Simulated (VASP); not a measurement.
All values below come from PBE GGA, VASP's PBE PAW potentials (set 64) (plane waves; VASP 6.6.1).

A VASP calculation is set up with these files.

### POSCAR
```
Si on Au
1
    7.6805940000     0.0000000000     0.0000000000
   -3.8402970000     6.6515890000     0.0000000000
    0.0000000000     0.0000000000    31.3218430000
Au Si
28 24
Direct
  0.0000000000   0.0000000000   0.2301933739
  0.2384839034   0.0469097064   0.3088252107
  0.1929659778   0.2350610215   0.3869387072
  0.0000000000   0.0000000000   0.4684212240
  0.1435951235   0.4282812462   0.2303532194
  0.3794583077   0.4757902411   0.3092371565
  0.3333330000   0.6666670000   0.3884042528
  0.1489008949   0.4212713630   0.4651069203
  0.2846861227   0.8564048765   0.2303532194
  0.5242097589   0.9036680666   0.3092371565
  0.4747538318   0.0924359859   0.3870060870
  0.2723704681   0.8510991051   0.4651069203
  0.4289485956   0.2856054711   0.2304587226
  0.6666670000   0.3333330000   0.3092572218
  0.6176821541   0.5252461682   0.3870060870
  0.4334691417   0.2894228093   0.4671644671
  0.5717187538   0.7153138773   0.2303532194
  0.8084258029   0.7615160966   0.3088252107
  0.7649389785   0.9579049563   0.3869387072
  0.5787286370   0.7276295319   0.4651069203
  0.7143945289   0.1433431245   0.2304587226
  0.9530902936   0.1915741971   0.3088252107
  0.9075640141   0.3823178459   0.3870060870
  0.7105771907   0.1440463324   0.4671644671
  0.8566568755   0.5710514044   0.2304587226
  0.0963319334   0.6205416923   0.3092371565
  0.0420950437   0.8070340222   0.3869387072
  0.8559536676   0.5665308583   0.4671644671
  0.4999893717   0.4961983161   0.5647345004
  0.1665193435   0.3352453004   0.5394516458
  0.3333330000   0.6666670000   0.6650535136
  0.4994267364   0.4975944438   0.6410079812
  0.1668584908   0.3327886919   0.7624024810
  0.3333330000   0.6666670000   0.7419814331
  0.5038016839   0.0037910556   0.5647345004
  0.1687269569   0.8334806565   0.5394516458
  0.3322309789   0.1646066158   0.6661463845
  0.5024055562   0.0018322925   0.6410079812
  0.1659312011   0.8331415092   0.7624024810
  0.3364019084   0.1677759555   0.7427516055
  0.9962089444   0.5000106283   0.5647345004
  0.6666670000   0.3333330000   0.5349330073
  0.8323746370   0.6677690211   0.6661463845
  0.9981677075   0.5005732636   0.6410079812
  0.6666670000   0.3333330000   0.7662221959
  0.8313730471   0.6635980916   0.7427516055
  0.0000000000   0.0000000000   0.5637570773
  0.6647546996   0.8312730431   0.5394516458
  0.8353933842   0.1676253630   0.6661463845
  0.0000000000   0.0000000000   0.6405284325
  0.6672113081   0.8340687989   0.7624024810
  0.8322240445   0.1686269529   0.7427516055
```

**KPOINTS**
```
Automatic mesh
0
Gamma
4 4 1
```

INCAR:
```
ISMEAR = 1   # Methfessel-Paxton
LWAVE = .FALSE.
SYSTEM = Si on Au
NELMIN = 4
SIGMA = 0.1   # width (eV)
IDIPOL = 3
NELM = 100   # most electronic steps
ALGO = Normal
PREC = Normal
LREAL = Auto
LDIPOL = .TRUE.
LORBIT = 11
SYMPREC = 1E-4
GGA = PE   # PBE
ENCUT = 350   # plane-wave cut-off (eV)
LMAXMIX = 6
LVHAR = .TRUE.
LASPH = .TRUE.   # aspherical one-centre terms
EDIFF = 1E-6   # SCF stop (eV)
DIPOL = 0.5 0.5 0.5
LCHARG = .FALSE.
```

POTCAR, in this order: Au Si (PBE.64 set). Program: vasp_std. Read from the step before: WAVECAR.

**Question.** What will the output report for the number of irreducible k-points (NKPTS), largest plane-wave count, number of space-group operations, FFT grid (NGX, NGY, NGZ)?

**Answer.** 
```
Quantity                                        Value
--------------------------------------  -------------
number of irreducible k-points (NKPTS)              4
largest plane-wave count                        23808
number of space-group operations                    3
FFT grid (NGX, NGY, NGZ)                36 × 36 × 144
```

The cell is a stack of two materials on one in-plane lattice.
